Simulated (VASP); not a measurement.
A 71-atom supercell of GaN (wurtzite) holds Ge on the Ga site with a neighbouring N vacancy in charge state +0. It is relaxed twice, with the total moment held at 0 and at 2 μB. These are PBE GGA, VASP's PBE PAW potentials (set 64) (plane waves; VASP) values and carry that method's errors. Numerical set-up: PREC = Normal, LREAL = Auto, ISYM = 0, EDIFF = 1E-5, 400 eV cut-off, 1×1×1 Γ-centred mesh, Gaussian smearing of 0.050 eV, potentials Ga N Ge.

The supercell is sampled at Γ alone, which is coarse: total energies, pressure and levels can be off, energies of defects by several tenths of an eV.

### Question
Which spin state lies lower, and by how much?

### Answer
The state with 0 μB lies lower, by 0.20 eV.

The cell is a supercell with a defect, built from GaN (wurtzite).
